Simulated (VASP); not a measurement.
Output of a VASP run:

File OSZICAR:
```
...
DAV:   9    -0.832825677883E+01    0.36509E-04   -0.12284E-03   929   0.470E-01    0.361E-02
DAV:  10    -0.832822834001E+01    0.28439E-04   -0.11866E-04   909   0.656E-02    0.155E-02
DAV:  11    -0.832823086623E+01   -0.25262E-05   -0.27586E-05   877   0.520E-02    0.107E-02
DAV:  12    -0.832823052143E+01    0.34480E-06   -0.13065E-06   919   0.155E-02    0.644E-03
DAV:  13    -0.832823045673E+01    0.64700E-07   -0.63820E-07   944   0.957E-03
   1 F= -.11527428E+01 E0= -.11529863E+01  d E =-.115274E+01
       N       E                     dE             d eps       ncg     rms          rms(c)
DAV:   1    -0.349812581232E+02   -0.26653E+02   -0.35620E+02   934   0.218E+02    0.338E+01
DAV:   2    -0.833465688565E+01    0.26647E+02   -0.95428E+01   864   0.342E+02    0.855E+00
DAV:   3    -0.693737977504E+01    0.13973E+01   -0.37072E+00   969   0.196E+01    0.417E+00
DAV:   4    -0.646087721069E+01    0.47650E+00   -0.77950E-01  1128   0.976E+00    0.758E-01
DAV:   5    -0.647492610806E+01   -0.14049E-01   -0.72225E-02   779   0.254E+00    0.743E-01
DAV:   6    -0.645837521960E+01    0.16551E-01   -0.15722E-02   947   0.138E+00    0.152E-01
DAV:   7    -0.645809138701E+01    0.28383E-03   -0.26442E-03   917   0.280E-01    0.578E-02
DAV:   8    -0.645800332374E+01    0.88063E-04   -0.24995E-04   849   0.908E-02    0.773E-03
DAV:   9    -0.645800185579E+01    0.14679E-05   -0.93399E-06   973   0.410E-02    0.255E-03
DAV:  10    -0.645800192234E+01   -0.66548E-07   -0.42447E-07   871   0.851E-03
   2 F= -.14980491E+01 E0= -.14982744E+01  d E =-.345306E+00
       N       E                     dE             d eps       ncg     rms          rms(c)
DAV:   1    -0.116446074077E+02   -0.51866E+01   -0.91370E+01   944   0.205E+02    0.997E+00
DAV:   2    -0.852027752672E+01    0.31243E+01   -0.60212E+00   904   0.401E+01    0.460E+00
DAV:   3    -0.782269665676E+01    0.69758E+00   -0.21673E+00   993   0.229E+01    0.858E-01
DAV:   4    -0.778154122858E+01    0.41155E-01   -0.10435E-01   894   0.410E+00    0.330E-01
DAV:   5    -0.777355639715E+01    0.79848E-02   -0.71613E-03  1142   0.110E+00    0.135E-01
DAV:   6    -0.777223076902E+01    0.13256E-02   -0.34382E-03   914   0.105E+00    0.523E-02
DAV:   7    -0.777210859281E+01    0.12218E-03   -0.15414E-04   949   0.214E-01    0.156E-02
DAV:   8    -0.777210932398E+01   -0.73117E-06   -0.70991E-06   970   0.338E-02    0.434E-03
DAV:   9    -0.777210971448E+01   -0.39049E-06   -0.79039E-07   919   0.129E-02    0.171E-03
DAV:  10    -0.777210965640E+01    0.58074E-07   -0.35756E-08   402   0.301E-03
   3 F= -.19786973E+01 E0= -.19788348E+01  d E =-.825955E+00
       N       E                     dE             d eps       ncg     rms          rms(c)
DAV:   1    -0.775006845374E+01    0.22041E-01   -0.65502E-02   934   0.451E+00    0.303E-01
DAV:   2    -0.774728626268E+01    0.27822E-02   -0.51914E-03   894   0.129E+00    0.130E-01
DAV:   3    -0.774675538285E+01    0.53088E-03   -0.13228E-03   944   0.616E-01    0.277E-02
DAV:   4    -0.774672080154E+01    0.34581E-04   -0.65841E-05   840   0.849E-02    0.723E-03
DAV:   5    -0.774671833431E+01    0.24672E-05   -0.28478E-06  1063   0.173E-02    0.283E-03
DAV:   6    -0.774671811987E+01    0.21445E-06   -0.10681E-06   859   0.168E-02    0.835E-04
DAV:   7    -0.774671828460E+01   -0.16473E-06   -0.31199E-08   402   0.187E-03    0.431E-04
DAV:   8    -0.774671825420E+01    0.30400E-07   -0.86258E-09   407   0.151E-03
   4 F= -.19789632E+01 E0= -.19791023E+01  d E =-.826220E+00
```

**OUTCAR**
```
------------------------ aborting loop because EDIFF is reached ----------------------------------------
  FORCE on cell =-STRESS in cart. coord.  units (eV):
  Direction    XX          YY          ZZ          XY          YZ          ZX
  --------------------------------------------------------------------------------------
  Total        5.7938835      5.7938835      5.7938835      0.0000000     -0.0000000     -0.0000000
  in kB      150.6795143    150.6795143    150.6795143      0.0000000     -0.0000000     -0.0000000
  external PRESSURE =       0.6795143 kB  Pullay stress =     150.0000000 kB
  volume of cell :       61.61
      direct lattice vectors                 reciprocal lattice vectors
     0.000000000  3.134719685  3.134719685    -0.159503895  0.159503895  0.159503895
     3.134719685 -0.000000000  3.134719685     0.159503895 -0.159503895  0.159503895
     3.134719685  3.134719685 -0.000000000     0.159503895  0.159503895 -0.159503895
  FREE ENERGIE OF THE ION-ELECTRON SYSTEM (eV)
  ---------------------------------------------------
  free  energy   TOTEN  =        -7.7467182542 eV

  energy  without entropy=       -7.7471354553  energy(sigma->0) =       -7.74685732
  enthalpy is  TOTEN    =        -1.9789632351 eV   P V=        5.7677550191

 reached required accuracy - stopping structural energy minimisation
```
(Selected blocks of OUTCAR.)

File POSCAR:
```
Mg2Sn
1
   -0.0000000000     3.3714256251     3.3714256251
    3.3714256251    -0.0000000000     3.3714256251
    3.3714256251     3.3714256251     0.0000000000
Mg Sn
2 1
Direct
  0.2500000000   0.2500000000   0.2500000000
  0.7500000000   0.7500000000   0.7500000000
  0.0000000000   1.0000000000   1.0000000000
```

**Question.** Write an INCAR and KPOINTS that could have produced this output.

**Answer.** Several could match; the one computed here: the input of the run itself, PBEsol GGA, plane waves, VASP's PBE PAW potentials (set 64).

### INCAR
```
SYSTEM=Mg2Sn
PREC=Accurate; ENCUT=480; LREAL=F
LASPH=T
EDIFF=1E-7; NELM=100; ALGO=Normal
LMAXMIX=4
ISMEAR=1; SIGMA=0.1
GGA=PS
IBRION=2; NSW=40; ISIF=3
EDIFFG=-0.01; PSTRESS=150
LWAVE=F; LCHARG=F
```

**KPOINTS**
```
Automatic mesh
0
Gamma
8 8 8
0 0 0
```

POTCAR, in this order: Mg Sn_d (PBE.64 set). Program: vasp_std.

Energy and stress use the plane-wave basis of the starting cell.

The compound is Mg2Sn in the antifluorite structure. This run relaxes it under an external pressure of 15 GPa. Symmetry was kept, so distortions that lower it aren't found.
